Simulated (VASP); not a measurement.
All values below come from PBE GGA with D3 dispersion (Becke-Johnson damping), VASP's PBE PAW potentials (set 64) (plane waves; VASP 6.6.1).

VASP input:

**INCAR**
```
SYSTEM=PtTe2
PREC=Accurate; ENCUT=480; LREAL=.False.
LASPH=.True.
EDIFF=1E-6; NELM=100; ALGO=Normal
LMAXMIX=6
ISMEAR=1; SIGMA=0.1
GGA=PE; IVDW=12
IBRION=2; NSW=60; ISIF=3
EDIFFG=-0.02
LWAVE=.False.; LCHARG=.False.
```

POSCAR:
```
PtTe2
1
    4.0430058533    -0.0000000000    -0.0000000000
   -2.0215029266     3.5013453959     0.0000000000
    0.0000000000    -0.0000000000     5.1290014455
Te Pt
2 1
Direct
  0.3333330000   0.6666670000   0.2655690889
  0.6666670000   0.3333330000   0.7344309111
  1.0000000000   0.0000000000   0.0000000000
```

### KPOINTS
```
Automatic mesh
0
Gamma
8 8 6
0 0 0
```

POTCAR, in this order: Te Pt (PBE.64 set). Program: vasp_std.

What will the output report for the number of irreducible k-points (NKPTS), largest plane-wave count, number of space-group operations, FFT grid (NGX, NGY, NGZ)?

* **number of irreducible k-points (NKPTS)**: 50
* **largest plane-wave count**: 1765
* **number of space-group operations**: 12
* **FFT grid (NGX, NGY, NGZ)**: 30 × 30 × 40

The compound is PtTe2 in the 1T layered structure. This run relaxes it. Symmetry was kept, so distortions that lower it aren't found. The start is the result of an earlier pass.
